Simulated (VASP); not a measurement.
VASP runs on NaI (rock salt) share one base input (PBE GGA, plane waves, VASP's PBE PAW potentials (set 64)) and change the settings named in each case.

### KPOINTS
```
Automatic mesh
0
Gamma
6 6 6
0 0 0
```

INCAR:
```
ALGO = Normal
EDIFF = 1E-6
ENCUT = 400
GGA = PE
ISIF = 2
ISMEAR = 0
LASPH = .TRUE.
LCHARG = .FALSE.
LMAXMIX = 4
LREAL = .FALSE.
LWAVE = .FALSE.
NELM = 100
PREC = Accurate
SIGMA = 0.05
SYSTEM = NaI
```

File POSCAR:
```
NaI
1
    0.0000000000     3.1920020000     3.3261060000
    3.3057500000     0.0000000000     3.3261060000
    3.3057500000     3.1920020000     0.0000000000
Na I
1 1
Direct
  0.0000000000   0.0000000000   0.0000000000
  0.4860830000   0.5139170000   0.5139170000
```

POTCAR, in this order: Na_pv I (PBE.64 set). Program: vasp_std.

```
change          E(σ→0) (eV/atom)  gap on the mesh (eV)    −TS (eV)
--------------  ----------------  --------------------  ----------
base run                 -2.6899                  3.54      0.0000
NELECT = 13.5            -2.7673                  0.00     -0.0050
NELECT = 13.9            -2.7149                  0.00     -0.0029
NELECT = 13.98        (withheld)                  0.00  (withheld)
NELECT = 14.02           -2.6446                  0.00     -0.0006
NELECT = 14.1            -2.4492                  0.00     -0.0004
NELECT = 14.5            -1.3937                  0.00     -0.0024
```

Question: What belongs in the gaps?

Answer: 
- NELECT = 13.98, E(σ→0) (eV/atom): -2.6956
- NELECT = 13.98, −TS (eV): -0.0007

Charged cells carry a uniform compensating background. Their energies depend on the arbitrary zero of the average potential, so differences from the neutral cell aren't ionization energies or electron affinities, and the fall on removing electrons doesn't mean that NaI gives them up freely. Unless said otherwise, spin-orbit coupling is left out, though it shifts the bands of the heavy elements here.

Left out are runs that ran out of time, are held back, or changed the cell or the kind of run, fixed moments of cells without a moment, rows past the twelfth, gaps on odd meshes, pressures of charged cells and columns that move by less than the noise.

The compound is NaI in the rock salt structure. The cell was not relaxed at this level, it is distorted from the ideal structure.
